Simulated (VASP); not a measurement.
Level of theory: PBE GGA, VASP's PBE PAW potentials (set 64) (plane waves; VASP).

A VASP calculation is set up with these files.

File POSCAR:
```
Bi2Se3 monolayer
1.0
  4.1921735726   0.0000000000   0.0000000000
 -2.0960867863   3.6305286329   0.0000000000
  0.0000000000   0.0000000000  24.5464678593
Bi Se
2 3
Direct
  0.3333330000   0.6666670000   0.4155570000
  0.0000000000   0.0000000000   0.5844430000
  0.0000000000   0.0000000000   0.3485840000
  0.6666670000   0.3333330000   0.5000000000
  0.3333330000   0.6666670000   0.6514160000
```

### KPOINTS
```
K-points
0
Gamma
 12 12 1
```

**INCAR**
```
! general
SYSTEM  = Bi2Se3 monolayer
PREC    = Normal
ENCUT   = 400   ! plane-wave cut-off (eV)
LREAL   = F
LASPH   = T   ! aspherical one-centre terms

! electronic loop
EDIFF   = 1E-5   ! SCF stop (eV)
NELM    = 100   ! most electronic steps
NELMIN  = 4
ALGO    = Normal   ! blocked Davidson
LMAXMIX = 4

! smearing
ISMEAR  = 0   ! Gaussian
SIGMA   = 0.05   ! width (eV)

! functional
GGA     = PE   ! PBE

! ions
IBRION  = 2   ! conjugate gradients
NSW     = 50   ! most ionic steps
ISIF    = 4   ! ions and shape, fixed volume
EDIFFG  = -0.03   ! ionic stop

! output
LWAVE   = T
LCHARG  = F
```

POTCAR, in this order: Bi_d Se (PBE.64 set). Program: vasp_std.

The run wrote:

OUTCAR:
```
 ion  position               nearest neighbor table
   1  0.333  0.667  0.416-   3 2.93   3 2.93   3 2.93   4 3.19   4 3.19   4 3.19
   2  0.000  0.000  0.584-   5 2.93   5 2.93   5 2.93   4 3.19   4 3.19   4 3.19
   3  0.000  0.000  0.349-   1 2.93   1 2.93   1 2.93
   4  0.667  0.333  0.500-   1 3.19   2 3.19   1 3.19   2 3.19   2 3.19   1 3.19
   5  0.333  0.667  0.651-   2 2.93   2 2.93   2 2.93
  LATTYP: Found a hexagonal cell.
 ALAT       =     4.1921735726
 C/A-ratio  =     5.8553080960
 Subroutine PRICEL returns:
 Original cell was already a primitive cell.
 Subroutine GETGRP returns: Found 12 space group operations
The static configuration has the point symmetry C_3v.
 The point group associated with its full space group is D_3d.
The dynamic configuration has the point symmetry C_3v.
 Subroutine INISYM returns: Found 12 space group operations
 Subroutine IBZKPT returns following result:
 Found     19 irreducible k-points:

 Following reciprocal coordinates:
            Coordinates               Weight
  0.000000  0.000000  0.000000      1.000000
  0.083333 -0.000000  0.000000      6.000000
  0.166667  0.000000  0.000000      6.000000
  0.250000  0.000000  0.000000      6.000000
  0.333333 -0.000000  0.000000      6.000000
  0.416667 -0.000000  0.000000      6.000000
  0.500000  0.000000  0.000000      3.000000
  0.083333  0.083333  0.000000      6.000000
  0.166667  0.083333  0.000000     12.000000
  0.250000  0.083333  0.000000     12.000000
  0.333333  0.083333  0.000000     12.000000
  0.416667  0.083333  0.000000     12.000000
  0.166667  0.166667  0.000000      6.000000
  0.250000  0.166667  0.000000     12.000000
  0.333333  0.166667  0.000000     12.000000
  0.416667  0.166667  0.000000      6.000000
  0.250000  0.250000  0.000000      6.000000
  0.333333  0.250000  0.000000     12.000000
  0.333333  0.333333  0.000000      2.000000
   k-points           NKPTS =     19   k-points in BZ     NKDIM =     19   number of bands    NBANDS=     28
   number of dos      NEDOS =    301   number of ions     NIONS =      5
   total plane-waves  NPLWV =  69120
   dimension x,y,z NGX =    24 NGY =   24 NGZ =  120
   dimension x,y,z NGXF=    48 NGYF=   48 NGZF=  240
   ions per type =               2   3
   PREC   = normal    normal or accurate (medium, high low for compatibility)
   ISTART =      0    job   : 0-new  1-cont  2-samecut
   ICHARG =      2    charge: 1-file 2-atom 10-const
   ISPIN  =      1    spin polarized calculation?
   LNONCOLLINEAR =      F non collinear calculations
   LSORBIT =      F    spin-orbit coupling
   INIWAV =      1    electr: 0-lowe 1-rand  2-diag
   ENCUT  =  400.0 eV  29.40 Ry    5.42 a.u.   6.84  6.84 40.03*2*pi/ulx,y,z
   NELM   =    100;   NELMIN=  4; NELMDL= -5     # of ELM steps
   EDIFF  = 0.1E-04   stopping-criterion for ELM
   LREAL  =      F    real-space projection
   NLSPLINE    = F    spline interpolate recip. space projectors
   LMAXMIX     =    4 max onsite mixed and CHGCAR
   VOSKOWN=      0    Vosko Wilk Nusair interpolation
   EDIFFG = -.3E-01   stopping-criterion for IOM
   NSW    =     50    number of steps for IOM
   NBLOCK =      1;   KBLOCK =     50    inner block; outer block
   IBRION =      2    ionic relax: 0-MD 1-quasi-New 2-CG
   NFREE  =      1    steps in history (QN), initial steepest desc. (CG)
   ISIF   =      4    stress and relaxation
   ISYM   =      2    0-nonsym 1-usesym 2-fastsym
   TEIN   =    0.0    initial temperature
   TEBEG  =    0.0;   TEEND  =   0.0 temperature during run
   SMASS  =  -3.00    Nose mass-parameter (am)
   PSTRESS=    0.0 pullay stress
   NELECT =      48.0000    total number of electrons
   EFERMI =   0.00;   METHOD = LEGACY
   ISMEAR =     0;   SIGMA  =   0.05  broadening in eV -4-tet -1-fermi 0-gaus
   IALGO  =     38    algorithm
...
```

OSZICAR:
```
...
DAV:   6    -0.201707701084E+02   -0.28485E-03   -0.22267E-04  1212   0.859E-02    0.200E-02
DAV:   7    -0.201710118300E+02   -0.24172E-03   -0.10986E-04  1040   0.509E-02    0.118E-02
DAV:   8    -0.201711825255E+02   -0.17070E-03   -0.32959E-05   864   0.246E-02    0.896E-03
DAV:   9    -0.201714965909E+02   -0.31407E-03   -0.11903E-04   964   0.360E-02    0.370E-03
DAV:  10    -0.201715749278E+02   -0.78337E-04   -0.16904E-05   884   0.156E-02    0.314E-03
DAV:  11    -0.201716182136E+02   -0.43286E-04   -0.60975E-06   732   0.963E-03    0.165E-03
DAV:  12    -0.201716329223E+02   -0.14709E-04   -0.35241E-06   696   0.650E-03    0.885E-04
DAV:  13    -0.201716370781E+02   -0.41558E-05   -0.19954E-06   680   0.540E-03
   3 F= -.20171637E+02 E0= -.20171637E+02  d E =-.598850E-01
       N       E                     dE             d eps       ncg     rms          rms(c)
DAV:   1    -0.201710176752E+02    0.61525E-03   -0.40029E+00  1180   0.100E+01    0.203E-01
DAV:   2    -0.201810301980E+02   -0.10013E-01   -0.11466E-01  1556   0.247E+00    0.126E-01
DAV:   3    -0.201810315037E+02   -0.13057E-05   -0.28844E-03  1280   0.393E-01    0.825E-02
DAV:   4    -0.201809713148E+02    0.60189E-04   -0.33709E-04  1480   0.113E-01    0.510E-02
DAV:   5    -0.201809453853E+02    0.25929E-04   -0.10404E-04  1172   0.868E-02    0.253E-02
DAV:   6    -0.201809449951E+02    0.39019E-06   -0.27587E-05   780   0.520E-02
   4 F= -.20180945E+02 E0= -.20180945E+02  d E =-.930792E-02
       N       E                     dE             d eps       ncg     rms          rms(c)
DAV:   1    -0.200766612282E+02    0.10428E+00   -0.35521E+01  1172   0.313E+01    0.675E-01
DAV:   2    -0.201953516588E+02   -0.11869E+00   -0.13205E+00  1560   0.797E+00    0.417E-01
DAV:   3    -0.201944695753E+02    0.88208E-03   -0.23244E-02  1212   0.119E+00    0.265E-01
DAV:   4    -0.201937377630E+02    0.73181E-03   -0.33936E-03  1500   0.404E-01    0.166E-01
DAV:   5    -0.201934142881E+02    0.32347E-03   -0.10337E-03  1300   0.303E-01    0.830E-02
DAV:   6    -0.201934463583E+02   -0.32070E-04   -0.43269E-04  1512   0.183E-01    0.430E-02
DAV:   7    -0.201934826459E+02   -0.36288E-04   -0.70475E-05  1140   0.747E-02    0.215E-02
DAV:   8    -0.201935041367E+02   -0.21491E-04   -0.71951E-06   672   0.253E-02    0.952E-03
DAV:   9    -0.201935260604E+02   -0.21924E-04   -0.17081E-05   912   0.191E-02    0.482E-03
DAV:  10    -0.201935375771E+02   -0.11517E-04   -0.17060E-06   584   0.945E-03    0.341E-03
DAV:  11    -0.201935506675E+02   -0.13090E-04   -0.17286E-06   584   0.742E-03    0.930E-04
DAV:  12    -0.201935628602E+02   -0.12193E-04   -0.96499E-07   612   0.557E-03    0.832E-04
DAV:  13    -0.201935709348E+02   -0.80746E-05   -0.65481E-07   576   0.327E-03
   5 F= -.20193571E+02 E0= -.20193571E+02  d E =-.219339E-01
       N       E                     dE             d eps       ncg     rms          rms(c)
DAV:   1    -0.202016973058E+02   -0.81344E-02   -0.22374E+00  1072   0.830E+00    0.560E-01
DAV:   2    -0.202056463827E+02   -0.39491E-02   -0.11135E-01  1360   0.264E+00    0.301E-01
DAV:   3    -0.202030508092E+02    0.25956E-02   -0.29929E-03  1496   0.402E-01    0.172E-01
DAV:   4    -0.202020686843E+02    0.98212E-03   -0.21268E-03  1448   0.324E-01    0.355E-02
DAV:   5    -0.202020813668E+02   -0.12683E-04   -0.37442E-04  1268   0.149E-01    0.196E-02
DAV:   6    -0.202020797204E+02    0.16464E-05   -0.19882E-05   792   0.308E-02
   6 F= -.20202080E+02 E0= -.20202080E+02  d E =-.850879E-02
       N       E                     dE             d eps       ncg     rms          rms(c)
DAV:   1    -0.202116377330E+02   -0.95564E-02   -0.20387E+01  1072   0.254E+01    0.172E+00
DAV:   2    -0.202507086202E+02   -0.39071E-01   -0.10261E+00  1352   0.789E+00    0.906E-01
DAV:   3    -0.202284880312E+02    0.22221E-01   -0.26097E-02  1344   0.116E+00    0.534E-01
DAV:   4    -0.202192048267E+02    0.92832E-02   -0.21349E-02  1416   0.891E-01    0.110E-01
DAV:   5    -0.202192465069E+02   -0.41680E-04   -0.31251E-03  1272   0.396E-01    0.582E-02
DAV:   6    -0.202191533168E+02    0.93190E-04   -0.27479E-04  1352   0.933E-02    0.313E-02
DAV:   7    -0.202191172802E+02    0.36037E-04   -0.72791E-05  1092   0.561E-02    0.117E-02
DAV:   8    -0.202191492945E+02   -0.32014E-04   -0.30373E-05   844   0.268E-02    0.959E-03
DAV:   9    -0.202192619369E+02   -0.11264E-03   -0.58528E-05   940   0.278E-02    0.547E-03
DAV:  10    -0.202193155394E+02   -0.53602E-04   -0.45423E-06   672   0.132E-02    0.302E-03
DAV:  11    -0.202193834245E+02   -0.67885E-04   -0.71735E-06   724   0.109E-02    0.200E-03
DAV:  12    -0.202194068610E+02   -0.23437E-04   -0.13528E-06   580   0.825E-03    0.112E-03
DAV:  13    -0.202194222290E+02   -0.15368E-04   -0.10175E-06   616   0.512E-03    0.864E-04
DAV:  14    -0.202194334596E+02   -0.11231E-04   -0.71765E-07   604   0.448E-03    0.472E-04
DAV:  15    -0.202194357045E+02   -0.22449E-05   -0.38368E-07   556   0.250E-03
   7 F= -.20219436E+02 E0= -.20219436E+02  d E =-.258648E-01
       N       E                     dE             d eps       ncg     rms          rms(c)
DAV:   1    -0.201967497327E+02    0.22684E-01   -0.83710E+01  1128   0.534E+01    0.363E+00
DAV:   2    -0.203285107416E+02   -0.13176E+00   -0.37998E+00  1136   0.156E+01    0.182E+00
DAV:   3    -0.202573379205E+02    0.71173E-01   -0.20482E-01  1512   0.319E+00    0.113E+00
DAV:   4    -0.202173503315E+02    0.39988E-01   -0.80189E-02  1276   0.170E+00    0.240E-01
DAV:   5    -0.202172471147E+02    0.10322E-03   -0.15870E-02  1376   0.890E-01    0.121E-01
DAV:   6    -0.202168756433E+02    0.37147E-03   -0.18828E-03  1448   0.227E-01    0.830E-02
DAV:   7    -0.202165542257E+02    0.32142E-03   -0.24318E-04  1200   0.928E-02    0.373E-02
DAV:   8    -0.202163648644E+02    0.18936E-03   -0.18557E-04  1040   0.754E-02    0.213E-02
DAV:   9    -0.202163842017E+02   -0.19337E-04   -0.10709E-04  1012   0.474E-02    0.171E-02
DAV:  10    -0.202165732751E+02   -0.18907E-03   -0.15583E-04   968   0.384E-02    0.783E-03
DAV:  11    -0.202166859413E+02   -0.11267E-03   -0.85439E-06   764   0.188E-02    0.604E-03
DAV:  12    -0.202168221206E+02   -0.13618E-03   -0.89121E-06   752   0.140E-02    0.207E-03
DAV:  13    -0.202168749203E+02   -0.52800E-04   -0.28126E-06   692   0.914E-03    0.165E-03
DAV:  14    -0.202169090343E+02   -0.34114E-04   -0.25471E-06   700   0.813E-03    0.851E-04
DAV:  15    -0.202169120748E+02   -0.30405E-05   -0.38609E-07   556   0.456E-03
   8 F= -.20216912E+02 E0= -.20216912E+02  d E =-.233411E-01
       N       E                     dE             d eps       ncg     rms          rms(c)
DAV:   1    -0.202302910446E+02   -0.13382E-01   -0.24932E+01  1076   0.277E+01    0.188E+00
DAV:   2    -0.202593610331E+02   -0.29070E-01   -0.11248E+00  1188   0.861E+00    0.101E+00
DAV:   3    -0.202326017626E+02    0.26759E-01   -0.53436E-02  1492   0.159E+00    0.598E-01
DAV:   4    -0.202225674822E+02    0.10034E-01   -0.24616E-02  1236   0.929E-01    0.125E-01
DAV:   5    -0.202230692040E+02   -0.50172E-03   -0.39563E-03  1384   0.470E-01    0.742E-02
DAV:   6    -0.202232031442E+02   -0.13394E-03   -0.25657E-04  1204   0.110E-01    0.495E-02
DAV:   7    -0.202236191755E+02   -0.41603E-03   -0.16726E-04   952   0.715E-02    0.119E-02
DAV:   8    -0.202237793120E+02   -0.16014E-03   -0.43854E-05  1008   0.357E-02    0.119E-02
DAV:   9    -0.202240856620E+02   -0.30635E-03   -0.10399E-04   952   0.322E-02    0.618E-03
DAV:  10    -0.202242395410E+02   -0.15388E-03   -0.39143E-05   848   0.204E-02    0.515E-03
DAV:  11    -0.202243131620E+02   -0.73621E-04   -0.13707E-05   828   0.129E-02    0.211E-03
DAV:  12    -0.202243308819E+02   -0.17720E-04   -0.19280E-06   636   0.673E-03    0.141E-03
DAV:  13    -0.202243446139E+02   -0.13732E-04   -0.18388E-06   680   0.481E-03    0.804E-04
DAV:  14    -0.202243484161E+02   -0.38022E-05   -0.68320E-07   564   0.344E-03
   9 F= -.20224348E+02 E0= -.20224348E+02  d E =-.307775E-01
```

File OUTCAR:
```
------------------------ aborting loop because EDIFF is reached ----------------------------------------
  FORCE on cell =-STRESS in cart. coord.  units (eV):
  Direction    XX          YY          ZZ          XY          YZ          ZX
  --------------------------------------------------------------------------------------
  Total       -0.0887377     -0.0887377      0.0338779      0.0000000      0.0000000     -0.0000000
  in kB       -0.3805579     -0.3805579      0.1452877      0.0000000      0.0000000     -0.0000000
  external PRESSURE =      -0.2052760 kB  Pullay stress =       0.0000000 kB
  volume of cell :      373.59
      direct lattice vectors                 reciprocal lattice vectors
     4.189654903  0.000000000 -0.000000000     0.238683143  0.137803779  0.000000000
    -2.094827451  3.628347531  0.000000000    -0.000000000  0.275607557  0.000000000
    -0.000000000 -0.000000000 24.575988759     0.000000000 -0.000000000  0.040690123
 POSITION                                       TOTAL-FORCE (eV/Angst)
 -----------------------------------------------------------------------------------
     -0.00000      2.41890     10.33958        -0.000000      0.000000     -0.014873
     -0.00000     -0.00000     14.23641         0.000000     -0.000000      0.014873
     -0.00000     -0.00000      8.77940         0.000000      0.000000     -0.005733
      2.09483      1.20945     12.28799        -0.000000      0.000000      0.000000
     -0.00000      2.41890     15.79659        -0.000000     -0.000000      0.005733
 -----------------------------------------------------------------------------------
    total drift:                                0.002158     -0.001246      0.000828
  FREE ENERGIE OF THE ION-ELECTRON SYSTEM (eV)
  ---------------------------------------------------
  free  energy   TOTEN  =       -20.2243484161 eV

  energy  without entropy=      -20.2243484161  energy(sigma->0) =      -20.22434842

 reached required accuracy - stopping structural energy minimisation
```
(Selected blocks of OUTCAR.)

**CONTCAR**
```
Bi2Se3 monolayer
   1.00000000000000
     4.1896549027596492    0.0000000000000000   -0.0000000000000000
    -2.0948274513798246    3.6283475307073907    0.0000000000000000
    -0.0000000000000001   -0.0000000000000003   24.5759887586553774
  Bi              Se
     2     3
Direct
     0.3333330000000032    0.6666669999999968    0.4207186408536021
     0.0000000000000000    0.0000000000000000    0.5792813591463980
     0.0000000000000000    0.0000000000000000    0.3572348403825655
     0.6666669999999968    0.3333330000000032    0.5000000000000000
     0.3333330000000032    0.6666669999999968    0.6427651596174345
```

OUTCAR:
```
 val. band max:       -2.0769689199   @ k =   0.1667   0.0833   0.0000

 cond. band min:      -1.2252925304   @ k =   0.0000   0.0000   0.0000


 Fermi energy:        -1.7816571990

 k-point     1 :       0.0000    0.0000    0.0000
  band No.  band energies     occupation
      1     -24.6191      2.00000
      2     -24.6191      2.00000
      3     -24.6178      2.00000
      4     -24.6178      2.00000
      5     -24.6141      2.00000
      6     -24.6120      2.00000
      7     -24.6028      2.00000
      8     -24.6028      2.00000
      9     -24.6005      2.00000
     10     -24.6005      2.00000
     11     -15.5898      2.00000
     12     -15.1039      2.00000
     13     -13.9940      2.00000
     14     -11.1568      2.00000
     15     -10.0913      2.00000
     16      -3.6586      2.00000
     17      -3.3047      2.00000
     18      -3.3047      2.00000
     19      -3.0985      2.00000
     20      -3.0985      2.00000
     21      -2.7420      2.00000
     22      -2.6937      2.00000
     23      -2.6937      2.00000
     24      -2.4859      2.00000
     25      -1.2253      0.00000
     26       0.0695      0.00000
     27       0.0696      0.00000
     28       0.5173      0.00000

 k-point     2 :       0.0833   -0.0000    0.0000
  band No.  band energies     occupation
      1     -24.6198      2.00000
      2     -24.6184      2.00000
      3     -24.6176      2.00000
      4     -24.6163      2.00000
      5     -24.6132      2.00000
      6     -24.6111      2.00000
      7     -24.6038      2.00000
      8     -24.6031      2.00000
      9     -24.6014      2.00000
     10     -24.6006      2.00000
     11     -15.5302      2.00000
     12     -15.0487      2.00000
     13     -13.9652      2.00000
     14     -11.1782      2.00000
     15     -10.1844      2.00000
     16      -3.9951      2.00000
     17      -3.6046      2.00000
     18      -3.4887      2.00000
     19      -3.3742      2.00000
     20      -3.1759      2.00000
...
```

Unless said otherwise, spin-orbit coupling is left out, though it shifts the bands of the heavy elements here.

The cell is a sheet with vacuum, built from Bi2Se3 (tetradymite).
